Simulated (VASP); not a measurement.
All values below come from PBE GGA, VASP's PBE PAW potentials (set 64) (plane waves; VASP).

A VASP calculation is set up with these files.

### INCAR
```
! general
SYSTEM  = MnF2
PREC    = Accurate
ENCUT   = 620
LREAL   = .FALSE.
LASPH   = .TRUE.

! electronic loop
EDIFF   = 1E-6
NELM    = 100
ALGO    = Normal
LMAXMIX = 4

! smearing
ISMEAR  = 0
SIGMA   = 0.05

! functional
GGA     = PE

! spin
ISPIN   = 2
MAGMOM  = 4.5 -4.5 -0.0 2*0.0 -0.0

! ions
IBRION  = 2
NSW     = 40
ISIF    = 3
EDIFFG  = -0.02
PSTRESS = 300

! output
LWAVE   = .FALSE.
LCHARG  = .FALSE.
LORBIT  = 10
```

### KPOINTS
```
Automatic mesh
0
Gamma
5 5 7
0 0 0
```

### POSCAR
```
MnF2
1
    4.6155840656     0.0000000000     0.0000000000
    0.0000000000     4.6155840656     0.0000000000
    0.0000000000     0.0000000000     3.2242968931
Mn F
2 4
Direct
  0.0000000000   0.0000000000   0.0000000000
  0.5000000000   0.5000000000   0.5000000000
  0.3034092053   0.3034092053   0.0000000000
  0.8034092053   0.1965907947   0.5000000000
  0.1965907947   0.8034092053   0.5000000000
  0.6965907947   0.6965907947   0.0000000000
```

POTCAR, in this order: Mn_pv F (PBE.64 set). Program: vasp_std.

Energy and stress use the plane-wave basis of the starting cell.

Question: What does the run give for the energy per atom (σ→0), cell moment, volume per atom?

Answer: 
```yaml
energy per atom (σ→0): -6.368 eV/atom
cell_moment: 0.00 μB
volume_per_atom: 10.85 Å³/atom
```

OSZICAR:
```
...
       N       E                     dE             d eps       ncg     rms          rms(c)
DAV:   1    -0.382103346341E+02    0.18685E-01   -0.20546E-01  3248   0.373E+00    0.430E-01
DAV:   2    -0.382083163523E+02    0.20183E-02   -0.84424E-03  3248   0.794E-01    0.269E-01
DAV:   3    -0.382081460807E+02    0.17027E-03   -0.84845E-04  3560   0.238E-01    0.121E-01
DAV:   4    -0.382080648469E+02    0.81234E-04   -0.71847E-05  4056   0.653E-02    0.622E-02
DAV:   5    -0.382080446712E+02    0.20176E-04   -0.42732E-05  3520   0.561E-02    0.208E-02
DAV:   6    -0.382080454554E+02   -0.78423E-06   -0.58522E-06  3080   0.197E-02
  10 F= -.26021259E+02 E0= -.26021259E+02  d E =-.507610E-03  mag=     0.0000
```

The compound is MnF2 in the rutile structure. This run relaxes it under an external pressure of 30 GPa, where real MnF2 has left rutile for denser phases. F and E0 in the last OSZICAR line include the pressure–volume term; the energy per atom in the answer doesn't. Symmetry was kept, so distortions that lower it aren't found.
